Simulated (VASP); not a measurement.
BaNi2H2O8: single point with PBEsol

Crystal: BaNi2H2O8.

```
CELL_PARAMETERS angstrom
2.48936 4.20541 -0.07945
-2.47476 4.19698 -0.07341
-0.01382 -2.93151 7.50444
ATOMIC_POSITIONS crystal
H 0.40692 0.42910 0.26750
H 0.56469 0.57296 0.71397
O 0.35443 0.35270 0.04351
O 0.64287 0.64440 0.95514
O 0.89973 0.55087 0.65399
O 0.20572 0.87822 0.64837
O 0.54830 0.22368 0.65254
O 0.15481 0.42007 0.35046
O 0.78723 0.11430 0.34370
O 0.44368 0.76671 0.34208
Ba 0.00399 0.98355 0.99757
Ni 0.17189 0.17769 0.50778
Ni 0.80514 0.82758 0.48927
```

The cell was built by a generator and needn't be a form met in nature.

```yaml
Program: VASP 6.6.1
Task: single point
Functional: PBEsol
Potentials_or_basis: VASP PAW PBE potentials, release 64 (H, O, Ba_sv, Ni)
Cutoff: 520 eV
k_mesh: 4 × 4 × 3, shifted
Occupations: fermi-dirac, width 0.1 eV
Spin: no spin polarisation
```

| Item | Value |
| --- | --- |
| Pressure | -21.7 GPa |
| Largest force | 2.213 eV/Å |
| Band gap on the k mesh | none (metal or under the smearing width) |

Forces on the atoms (eV/Å):
```
H   -0.278  0.050 -0.315
H    0.021 -0.618  0.010
O    0.025 -0.103  1.479
O   -0.006 -0.032 -1.128
O   -0.004  0.818 -1.763
O   -0.922  0.285 -1.429
O    0.587 -0.548 -1.210
O   -1.013 -0.906  0.981
O    1.251 -0.286  1.802
O   -0.704  0.747  1.399
Ba  -0.101  0.069 -0.002
Ni   0.155 -0.789 -0.351
Ni   0.990  1.313  0.526
```

Stress tensor (GPa, compression positive):
```
-19.69   0.69   0.82
  0.69 -22.23   1.49
  0.82   1.49 -23.06
```

Levels at points of the mesh, in eV from the Fermi level:
| k point | band 37 | band 38 | band 39 | band 40 | band 41 | band 42 | band 43 | band 44 |
| --- | --- | --- | --- | --- | --- | --- | --- | --- |
| (0.00, 0.00, 0.50) | -0.27 | -0.24 | -0.13 | 0.01 | 0.20 | 0.28 | 0.83 | 1.13 |
| (0.50, 0.00, 0.50) | -0.30 | -0.26 | -0.24 | -0.13 | -0.05 | 0.09 | 0.80 | 1.05 |
| (0.00, 0.50, 0.50) | -0.41 | -0.32 | -0.22 | -0.09 | -0.04 | 0.10 | 0.82 | 1.11 |
| (0.50, 0.50, 0.50) | -0.32 | -0.20 | -0.13 | -0.10 | 0.00 | 0.06 | 0.82 | 1.08 |

It took 14 min on 1 thread of AMD EPYC 7571, on a shared host, peak memory 0.35 GiB.

Caveat: the k mesh is coarse (spacing up to 0.38 Å⁻¹), so the values aren't converged; so large a pressure means that the cell lies far from this level's equilibrium, or that cutoff or potentials fall short; the potentials were made for another functional, which shifts forces and pressure; the run has no spin polarisation; semilocal functionals often make such compounds metallic where correlation or magnetic order opens a gap, which also shifts bond lengths. Spin polarisation is off, so any magnetic state and its effect on volume and gap are missing.
